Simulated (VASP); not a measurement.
# InCl₂F: screened Coulomb integrals of an active space by constrained RPA

InCl₂F, molecule in box, 4 atoms in the cell. PBE, constrained RPA for the effective Coulomb interaction; PAW potentials F_GW, In_d_GW, Cl_GW (PBE set).

Room added around the molecule (Å): 8; Target states: HOMO-1 to LUMO+1; Empty bands asked for: 390; Cutoff of the response function (eV): 80.

## Input

INCAR.step1:
```
SYSTEM = InCl2F
ENCUT = 490 ; PREC = Accurate
ISMEAR = -1 ; SIGMA = 0.02
LASPH = .True. ; EDIFF = 1E-7
GGA = PE ; ALGO = Normal
NELM = 150 ; LWAVE = .True.
LCHARG = .False.
```

INCAR.step2, as INCAR.step1 but for:
```
- NELM = 150
+ NELM = 40
+ NELMIN = 12
+ NBANDS = 407
+ LOPTICS = .True.
```

INCAR.step3:
```
ALGO = CRPA
ENCUT = 490
ENCUTGW = 80
GGA = PE
ISMEAR = -1
LASPH = T
LCHARG = F
LOCALIZED_BASIS = BLOCH
LWAVE = F
NBANDS = 408
NCRPA_BANDS = 16 17 18 19
NTARGET_STATES = 16 17 18 19
PREC = Accurate
PRECFOCK = Fast
SIGMA = 0.02
```

KPOINTS:
```
k-points
0
Gamma
  1 1 1
```

POSCAR:
```
InCl2F
1.0
   10.5900000000      0.0000000000      0.0000000000
    0.0000000000     10.9300000000      0.0000000000
    0.0000000000      0.0000000000     11.2200000000
F In Cl
1 1 2
Direct
    0.5309867800      0.6338243400      0.6434001800
    0.5109867800      0.5438975300      0.4969385100
    0.6225165300      0.3661756600      0.4763146200
    0.3774834700      0.6228087800      0.3565998200
```

Commands (each step's output is kept before the next begins):
```
cat potpaw_PBE.64/F_GW/POTCAR potpaw_PBE.64/In_d_GW/POTCAR potpaw_PBE.64/Cl_GW/POTCAR > POTCAR
cp INCAR.step1 INCAR
mpirun -np 4 vasp_std > vasp.out
cp INCAR.step2 INCAR
mpirun -np 4 vasp_std > vasp.out
cp INCAR.step3 INCAR
mpirun -np 4 vasp_std > vasp.out
```

## Result

- Screened Coulomb integral, mean over all pairs of target states (eV): 6.01
- Bare Coulomb integral, mean over all pairs (eV): 7.15
- Screened exchange between different states, mean (eV): 0.50
- Bare exchange between different states, mean (eV): 0.97

Target levels:

| Band | Energy (eV) | Occupation |
|---|---|---|
| 16 | -7.75 | 1.00 |
| 17 | -7.67 | 1.00 |
| 18 | -3.39 | 0.00 |
| 19 | -1.92 | 0.00 |

Screened density-density integrals (eV):

| Band | 16 | 17 | 18 | 19 |
|---|---|---|---|---|
| 16 | 6.71 | 6.74 | 5.75 | 5.39 |
| 17 | 6.74 | 7.01 | 5.71 | 5.37 |
| 18 | 5.75 | 5.71 | 6.16 | 5.97 |
| 19 | 5.39 | 5.37 | 5.97 | 6.39 |

Screened exchange integrals (eV):

| Band | 16 | 17 | 18 | 19 |
|---|---|---|---|---|
| 16 | 6.71 | 1.95 | 0.20 | 0.04 |
| 17 | 1.95 | 7.01 | 0.15 | 0.04 |
| 18 | 0.20 | 0.15 | 6.16 | 0.62 |
| 19 | 0.04 | 0.04 | 0.62 | 6.39 |

Bare density-density integrals (eV):

| Band | 16 | 17 | 18 | 19 |
|---|---|---|---|---|
| 16 | 8.49 | 8.65 | 6.72 | 5.93 |
| 17 | 8.65 | 9.18 | 6.64 | 5.86 |
| 18 | 6.72 | 6.64 | 7.39 | 7.07 |
| 19 | 5.93 | 5.86 | 7.07 | 7.63 |

Limits: another level lies only 0.02 eV from the targets, so small changes of the settings can swap it in.

VASP 6.6.1 took 284 s on 4 cores (Intel Xeon Platinum 8259CL @ 2.50GHz (Skylake/Cascade Lake)), a shared host.
